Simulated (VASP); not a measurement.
Output of a VASP run:

**OSZICAR**
```
       N       E                     dE             d eps       ncg     rms          rms(c)
DAV:   1     0.307284906624E+03    0.30728E+03   -0.15075E+04  4040   0.123E+03
DAV:   2    -0.320081239674E+01   -0.31049E+03   -0.29752E+03  4072   0.322E+02
DAV:   3    -0.385793318493E+02   -0.35379E+02   -0.33347E+02  5432   0.115E+02
DAV:   4    -0.403482465539E+02   -0.17689E+01   -0.17461E+01  5216   0.275E+01
DAV:   5    -0.404062518999E+02   -0.58005E-01   -0.57944E-01  5456   0.477E+00    0.370E+01
DAV:   6    -0.551280131321E+02   -0.14722E+02   -0.89349E+01  5656   0.138E+02    0.423E+01
DAV:   7    -0.386933287823E+02    0.16435E+02   -0.51087E+01  5036   0.143E+02    0.127E+01
DAV:   8    -0.397059443694E+02   -0.10126E+01   -0.88448E+00  5008   0.157E+01    0.632E+00
DAV:   9    -0.395869523676E+02    0.11899E+00   -0.43773E-01  5756   0.744E+00    0.285E+00
DAV:  10    -0.395719291894E+02    0.15023E-01   -0.51514E-02  6136   0.243E+00    0.131E+00
DAV:  11    -0.395634038978E+02    0.85253E-02   -0.20575E-02  5440   0.165E+00    0.658E-01
DAV:  12    -0.395636846754E+02   -0.28078E-03   -0.25352E-03  5912   0.394E-01    0.290E-01
DAV:  13    -0.395638400815E+02   -0.15541E-03   -0.36755E-04  5884   0.167E-01    0.159E-01
DAV:  14    -0.395638364063E+02    0.36751E-05   -0.44041E-05  5720   0.542E-02    0.786E-02
DAV:  15    -0.395638375613E+02   -0.11550E-05   -0.16894E-05  5916   0.366E-02    0.246E-02
DAV:  16    -0.395638384712E+02   -0.90990E-06   -0.17927E-06  3072   0.127E-02
   1 F= -.39563838E+02 E0= -.39563838E+02  d E =-.395638E+02  mag=     0.0005
       N       E                     dE             d eps       ncg     rms          rms(c)
DAV:   1    -0.395646256685E+02   -0.78811E-03   -0.22953E-02  4968   0.124E+00    0.232E-01
DAV:   2    -0.395651175255E+02   -0.49186E-03   -0.61392E-03  5524   0.127E+00    0.283E-01
DAV:   3    -0.395641103922E+02    0.10071E-02   -0.31380E-03  5324   0.976E-01    0.803E-02
DAV:   4    -0.395640286512E+02    0.81741E-04   -0.37921E-04  5988   0.163E-01    0.266E-02
DAV:   5    -0.395640263299E+02    0.23214E-05   -0.25505E-05  5976   0.543E-02    0.114E-02
DAV:   6    -0.395640260934E+02    0.23647E-06   -0.20322E-06  3060   0.148E-02
   2 F= -.39564026E+02 E0= -.39564026E+02  d E =-.187622E-03  mag=     0.0000
```

**OUTCAR**
```
------------------------ aborting loop because EDIFF is reached ----------------------------------------
  FORCE on cell =-STRESS in cart. coord.  units (eV):
  Direction    XX          YY          ZZ          XY          YZ          ZX
  --------------------------------------------------------------------------------------
  Total        0.0254632     -0.0345034      0.0596593      0.0000000      0.0000000      0.0000000
  in kB        0.5228938     -0.7085386      1.2251217      0.0000000      0.0000000      0.0000000
  external PRESSURE =       0.3464923 kB  Pullay stress =       0.0000000 kB
  volume of cell :       78.02
      direct lattice vectors                 reciprocal lattice vectors
     3.345130952  0.000000000  0.000000000     0.298941959  0.000000000  0.000000000
     0.000000000  4.371198950  0.000000000     0.000000000  0.228770187  0.000000000
     0.000000000 -0.000000000  5.335750698     0.000000000 -0.000000000  0.187415053
  FREE ENERGIE OF THE ION-ELECTRON SYSTEM (eV)
  ---------------------------------------------------
  free  energy   TOTEN  =       -39.5640260934 eV

  energy  without entropy=      -39.5640260934  energy(sigma->0) =      -39.56402609

 total charge

# of ion       s       p       d       tot
------------------------------------------
    1        0.468   0.723   6.577   7.768
    2        0.468   0.723   6.577   7.768
    3        1.340   2.288   0.000   3.628
    4        1.340   2.288   0.000   3.628
    5        1.340   2.288   0.000   3.628
    6        1.340   2.288   0.000   3.628
--------------------------------------------------
tot          6.297  10.599  13.154  30.049

 magnetization (x)

# of ion       s       p       d       tot
------------------------------------------
    1        0.000   0.000  -0.000  -0.000
    2        0.000   0.000  -0.000  -0.000
    3        0.000  -0.000   0.000  -0.000
    4        0.000  -0.000   0.000  -0.000
    5        0.000  -0.000   0.000  -0.000
    6        0.000  -0.000   0.000  -0.000
--------------------------------------------------
tot          0.000  -0.000  -0.000  -0.000

 reached required accuracy - stopping structural energy minimisation
```
(Selected blocks of OUTCAR.)

**POSCAR**
```
FeS2
1
    3.3423279164     0.0000000000     0.0000000000
    0.0000000000     4.3752088146     0.0000000000
    0.0000000000    -0.0000000000     5.3412396625
Fe S
2 4
Direct
  0.0000000000   1.0000000000   0.0000000000
  0.5000000000   0.5000000000   0.5000000000
  0.0000000000   0.2062574135   0.3746684256
  0.5000000000   0.7062574135   0.1253315744
  0.5000000000   0.2937425865   0.8746684256
  0.0000000000   0.7937425865   0.6253315744
```

Reconstruct the remaining input files.

One answer among several that fit: the input of the run itself, PBEsol GGA, plane waves, VASP's PBE PAW potentials (set 64).

KPOINTS:
```
Automatic mesh
0
Gamma
6 5 4
0 0 0
```

INCAR:
```
SYSTEM = FeS2
PREC = Accurate
ENCUT = 400
EDIFF = 1E-6
NELM = 100
ALGO = Normal
LREAL = .FALSE.
LASPH = .TRUE.
ISMEAR = 0
SIGMA = 0.05
GGA = PS
LMAXMIX = 4
ISPIN = 2
MAGMOM = 4.0 4.0 0.0 0.0 0.0 0.0
LORBIT = 10
LWAVE = .FALSE.
LCHARG = .FALSE.
IBRION = 2
ISIF = 3
NSW = 60
EDIFFG = -0.02
```

POTCAR, in this order: Fe S (PBE.64 set). Program: vasp_std.

The moments were started parallel, and other spin orders were not tried in this run.

The compound is FeS2 in the marcasite structure. This run relaxes it. Symmetry was kept, so distortions that lower it aren't found. The start is the result of an earlier pass.
